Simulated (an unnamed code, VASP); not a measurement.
# Cross-check of Ca3Al2Si3O12 (glassy Ca3Al2Si3O12) between VASP and the unnamed code, part 2 of 2

Wanted: the spread between two codes on one cell, functional and k mesh. Of the first pair: The structure shown is the start of the unnamed-code relaxation below; VASP solves that cell, so the two are compared at the walk's first step.

VASP 6.6.1 and the unnamed code.

So far. Step 3 (VASP: single point, PBE, start cell, pair 1): The run ends at a pressure of 6.09 GPa, with forces up to 8.5 eV/Å.

**6. VASP: single point, PBE, relaxed cell, pair 2**

Level of this step: PBE; plane waves and PAW (Al, Ca_sv, O, Si) (VASP).

The same cell, functional and mesh now go to VASP, with its own data sets.

INCAR

```
SYSTEM = Ca3Al2Si3O12
PREC = Accurate
ENCUT = 600
EDIFF = 1E-06
NELM = 120
ISMEAR = 0
SIGMA = 0.01
LREAL = Auto
ALGO = Normal
GGA = PE
NBANDS = 448
LORBIT = 11
LWAVE = .FALSE.
LCHARG = .FALSE.
ISIF = 2
LASPH = .TRUE.
GGA_COMPAT = .FALSE.
EFERMI = MIDGAP
NCORE = 4
```

POSCAR

```
Ca3Al2Si3O12
1.0
   11.9139510000     -0.2305740000      0.0336850000
   -0.2305740000     11.6073650000     -0.1960710000
    0.0336850000     -0.1960710000     11.5680270000
Al Ca O Si
12 18 72 18
Direct
    0.1556800000      0.8261300000      0.6598400000
    0.4156100000      0.8761700000      0.3202400000
    0.0122700000      0.9450900000      0.8956100000
    0.6006200000      0.3020200000      0.5024000000
    0.7609600000      0.1982400000      0.9177300000
    0.1654700000      0.3763900000      0.0948900000
    0.8168800000      0.5608800000      0.7153000000
    0.2639500000      0.6623000000      0.2361900000
    0.6444100000      0.3969300000      0.0387700000
    0.5099700000      0.4792500000      0.4129400000
    0.6057200000      0.6932800000      0.7156300000
    0.9780900000      0.3117800000      0.2844600000
    0.2840700000      0.6503000000      0.5046800000
    0.5687900000      0.9760800000      0.9077400000
    0.2962200000      0.9711100000      0.8163000000
    0.4740900000      0.7261800000      0.0532300000
    0.0375300000      0.4351000000      0.6184300000
    0.8313500000      0.9917900000      0.6960100000
    0.3063600000      0.3024600000      0.6256600000
    0.3157900000      0.2405400000      0.9138100000
    0.8236300000      0.9911600000      0.1112700000
    0.9327300000      0.8955400000      0.3886200000
    0.9855300000      0.4037700000      0.9060800000
    0.0674100000      0.6830900000      0.9094000000
    0.0153500000      0.5965600000      0.2283100000
    0.6689600000      0.0403600000      0.3997900000
    0.5546800000      0.4037600000      0.7783000000
    0.1476100000      0.1156200000      0.3007300000
    0.8091700000      0.5187700000      0.3991500000
    0.3867200000      0.2399600000      0.3378600000
[... 84 atom lines left out ...]
    0.9638000000      0.7068600000      0.5383800000
    0.0803400000      0.1570000000      0.7326300000
    0.3441300000      0.0100600000      0.1075600000
    0.5785200000      0.7325300000      0.4561200000
    0.4112400000      0.4616200000      0.1422900000
    0.7180700000      0.7427600000      0.2509300000
```

KPOINTS

```
Automatic mesh
0
Gamma
1 1 1
0 0 0
```

PAW data sets: Al, Ca_sv, O and Si (PBE family, release 64).

On the command line:

```console
> mpirun -np 16 vasp_gam
```

What it wrote:

```text
[... set-up lines as in an earlier step ...]
 entering main loop
       N       E                     dE             d eps       ncg     rms          rms(c)
DAV:   1     0.925865061498E+04    0.92587E+04   -0.45037E+05   896   0.183E+03
DAV:   2     0.369987831293E+02   -0.92217E+04   -0.89086E+04  1088   0.485E+02
DAV:   3    -0.963114675726E+03   -0.10001E+04   -0.99399E+03  1064   0.170E+02
DAV:   4    -0.100615492486E+04   -0.43040E+02   -0.42831E+02  1144   0.328E+01
[...]
DAV:  18    -0.886012675849E+03   -0.67968E-06   -0.21060E-04  1104   0.267E-02    0.146E-02
DAV:  19    -0.886012675156E+03    0.69321E-06   -0.24607E-05  1048   0.899E-03    0.754E-03
DAV:  20    -0.886012675930E+03   -0.77451E-06   -0.51382E-06   928   0.467E-03
   1 F= -.88601268E+03 E0= -.88601268E+03  d E =0.000000E+00
```

Hardware: 16 MPI ranks of Intel Xeon Platinum 8259CL at 2.50GHz (Skylake/Cascade Lake), shared host.

From OUTCAR (step 6):

```text
  Total        0.6912543      0.7009132      0.7157212      0.0370951      0.0584547     -0.0050658
  in kB        0.6927776      0.7024578      0.7172985      0.0371768      0.0585835     -0.0050769
  external PRESSURE =       0.7041780 kB  Pullay stress =       0.0000000 kB

 POSITION                                       TOTAL-FORCE (eV/Angst)
 -----------------------------------------------------------------------------------
      1.68651      9.42392      7.47631         0.037790     -0.005032     -0.003142
      4.76032     10.01141      3.54675         0.022599      0.008722     -0.014971
     -0.04156     10.79157     10.17555        -0.026807     -0.014243      0.012126
      7.10304      3.26866      5.77279         0.000004     -0.005711     -0.001733
      9.05124      1.94565     10.60309         0.016760      0.001198     -0.013331
[...]
5.39987      2.38496      8.53210        -0.024542      0.011756      0.027904
      8.60160      0.40047     11.26092         0.008048      0.032792     -0.005058
      9.56051      1.87288      8.84927        -0.010971     -0.031522      0.049262
      7.18444      8.63841      6.65803         0.003882     -0.004857      0.042649
     10.75738      9.31793      6.58417        -0.031241      0.057228      0.033984
     10.55491      6.49002      6.68738        -0.011015      0.020825      0.024317
      2.52788      1.42065      8.85699         0.029008      0.002978     -0.019909
     10.05753      0.37082      5.81754        -0.025312     -0.014323     -0.014659
[...]
-----------------------------------------------------------------------------------
    total drift:                               -0.020645     -0.010501      0.013482

  FREE ENERGIE OF THE ION-ELECTRON SYSTEM (eV)
  ---------------------------------------------------
  free  energy   TOTEN  =      -886.0126759301 eV

  energy  without entropy=     -886.0126759301  energy(sigma->0) =     -886.01267593

[... 1 part as in an earlier step ...]

[... 2 further parts left out ...]
[key lines of the parts left out:]
E-fermi :   4.2333
```

The run ends at a pressure of 0.07 GPa, with forces up to 0.092 eV/Å.

**7. Comparison**

What differs besides the data sets and the points named for the pairs above, as far as they apply: the cutoff is 420 eV in the unnamed code and 600 eV in VASP (PREC = Accurate, projectors in real space). Total energies have different zeros and are not compared.

Both answers:

```csv
quantity,unnamed code,VASP,difference
pressure (GPa),0.01,0.07,-0.06
gap on the k mesh (eV),3.898,3.888,+0.009
```

Forces on 7 of the 120 atoms, those with the largest forces and the largest differences (eV/Å; atoms numbered as in POSCAR):

```csv
atom,"unnamed code x, y, z","VASP x, y, z"
Ca14,"0.021, -0.007, 0.005","-0.012, -0.050, 0.044"
Ca22,"0.024, 0.008, 0.021","0.040, 0.044, 0.021"
O46,"0.012, -0.001, 0.001","0.033, -0.042, -0.037"
O59,"-0.011, -0.006, 0.008","-0.046, -0.013, -0.047"
O76,"-0.007, 0.006, -0.011","-0.031, 0.057, 0.034"
Si111,"-0.020, 0.024, 0.008","-0.018, 0.065, -0.004"
Si115,"0.027, -0.019, 0.002","0.040, -0.081, 0.019"
```

The forces differ by 22 meV/Å r.m.s., which is 94.2 % of the r.m.s. force of 0.023 eV/Å (both taken over all components). A gap on the mesh is an upper bound, since the band edges may lie between its points.

**8. Summary of results**

| Property | Result |
| --- | --- |
| r.m.s. force difference (single point, PBE, start cell, pair 1) | 1.8 % of the r.m.s. force |
| r.m.s. force difference (single point, PBE, relaxed cell, pair 2) | 22 meV/Å |

What this shows: The r.m.s. force difference is 22 meV/Å (single point, PBE, relaxed cell, pair 2), beyond the 12 meV/Å picked in this series as the mark of a large difference. What causes the difference of the single point, PBE, relaxed cell, pair 2 pair stays open here. How closely two codes agree says nothing of how well the functional describes the real material.

[Lines on the potential files, build, host, timing and source positions are cut from VASP's logs without a mark.]

[Logs are printed without paths, hosts, clocks, repeated set-up lines and the standing remarks that a program may print on its own settings, such as how far it seeks lower states.]

[Hosts, paths, dates, database ids (printed as entryN), source tags and the programs' standing remarks are cut or masked in the printed files.]

[VASP runs that did not converge can be left out without a line of their own.]
